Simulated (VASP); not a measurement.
Consider the following.

```
CELL_PARAMETERS angstrom
      0.00000     2.48888     2.48888
      2.48888     0.00000     2.48888
      2.48888     2.48888     0.00000
ATOMIC_POSITIONS crystal
  Eu 0.03013 0.96987 0.96987
  O  0.50000 0.50000 0.50000
```

Computed with PBE GGA, VASP's PBE PAW potentials (set 64) (plane waves; VASP). Settings: 600 eV cut-off, 8×8×8 Γ-centred mesh, Gaussian smearing of 0.050 eV, potentials Eu_2 O.

The 4f electrons are frozen in the core of the lanthanide potential, so 4f levels, which can set the real gap, and their magnetism are missing.

Q: Give the force on each atom (eV/Å).

A: 
```tsv
atom	Fx	Fy	Fz
Eu1	0.351	0.000	0.000
O2	-0.351	0.000	0.000
```

Q: Give the stress tensor in GPa (positive for a compressed cell).

A: 
```
 2.90   0.00   0.00
 0.00  -0.62   0.00
 0.00   0.00  -0.62
```
The pressure is its mean diagonal, 0.56 GPa.

The compound is EuO in the rock salt structure. This cell was strained or had an atom moved on purpose.
